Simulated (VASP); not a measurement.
Cl at a quarter monolayer on a four-layer 2×2 slab of Re (hcp) (0 0 0 1), all atoms relaxed. These are PBE GGA, VASP's PBE PAW potentials (set 64) (plane waves; VASP) values and carry that method's errors. Settings: PREC = Normal, EDIFF = 1E-5, 400 eV cut-off, 6×6×1 Γ-centred mesh, first-order Methfessel-Paxton smearing of 0.10 eV, potentials Re Cl.

Adsorption energies count from the clean slab and half a Cl2 molecule; negative means bound. No zero-point terms.

```csv
starting site,adsorption energy (eV),Re neighbours at the end,shortest bond to Re (Å),height above the top layer (Å),change of the top face's work function (eV)
hcp,-2.33,3,2.51,1.90,-0.52
fcc,___,___,___,___,___
```

Fill in the missing entries.

- fcc, adsorption energy (eV): -2.27
- fcc, Re neighbours at the end: 3
- fcc, shortest bond to Re (Å): 2.57
- fcc, height above the top layer (Å): 2.03
- fcc, change of the top face's work function (eV): -0.14

Runs of the series that failed, ran out of time, didn't relax or are held back are left out.
